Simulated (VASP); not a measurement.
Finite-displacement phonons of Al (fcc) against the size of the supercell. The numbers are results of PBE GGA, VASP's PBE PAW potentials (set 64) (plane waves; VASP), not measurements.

Negative values stand for imaginary modes; in small cells they may come from force constants cut short. The 1×1×1 cell holds a single atom, so displacing it shifts the whole lattice and gives no forces: its zeros follow from the cell and say nothing about Al.

```csv
supercell,highest frequency on the path (cm⁻¹),lowest frequency (cm⁻¹)
1×1×1,0,0
2×2×2,350,0
3×3×3,327,0
5×5×5,(withheld),(withheld)
```

Task: Complete the blanks.

Result: 
- 5×5×5, highest frequency on the path (cm⁻¹): 324
- 5×5×5, lowest frequency (cm⁻¹): 0

Runs of the series that failed, ran out of time, didn't relax or are held back are left out.

The compound is Al in the fcc structure.
